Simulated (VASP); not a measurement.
A run of VASP 6.6.1 is set up as follows.

Contents of INCAR:

```
SYSTEM = Ni5C2
ALGO = Fast
EDIFF = 1E-7
ENCUT = 520
GGA = PE
ISIF = 2
ISMEAR = -1
ISPIN = 2
LASPH = .True.
LCHARG = .False.
LMAXMIX = 4
LORBIT = 11
LREAL = .False.
LWAVE = .False.
MAGMOM = 1 1 1 1 1 0 0
NBANDS = 42
NELM = 120
PREC = Accurate
SIGMA = 0.05
```

The input KPOINTS:

```
k-points
0
Gamma
  12 12 1
  0 0 0
```

The input POSCAR:

```
Ni5C2
1.0
    2.4920000000      0.0000000000      0.0000000000
   -1.2460000000      2.1581353062      0.0000000000
    0.0000000000      0.0000000000     24.3360000000
Ni C
5 2
Direct
    0.0000000000      0.0000000000      0.2670940171
    0.3333333333      0.6666666667      0.3506738988
    0.6666666667      0.3333333333      0.4342537804
    0.0000000000      0.0000000000      0.5178336621
    0.3333333333      0.6666666667      0.6014135437
    0.3333333333      0.6666666667      0.7329059829
    0.6666666667      0.3333333333      0.7329059829
```

Potentials or basis: VASP PAW PBE potentials, release 64 (Ni, C).

Command:

```bash
$ cat potpaw_PBE.64/Ni/POTCAR potpaw_PBE.64/C/POTCAR > POTCAR
$ mpirun -np 1 vasp_std > vasp.out
```

Question: What does it give for the largest force?

Answer: 0.243 eV/Å.

Question: Predict the site moments.

Answer: Ni +0.70, +0.71, +0.68, +0.69; C -0.00, +0.01 μB.

Question: Estimate the net moment.

Answer: 3.42 μB per cell.

Forces on the atoms (eV/Å):
```
Ni   0.000  0.000  0.182
Ni   0.000  0.000 -0.134
Ni   0.000  0.000  0.006
Ni   0.000  0.000  0.125
Ni   0.000  0.000 -0.243
C    0.000  0.000  0.012
C    0.000  0.000  0.052
```

Cost: the PBE single point behind this (7 atoms in its input) needed 12 min of wall time on one MPI rank of Intel Xeon Platinum 8488C (Sapphire Rapids). The host was shared with other jobs, which can slow a run.
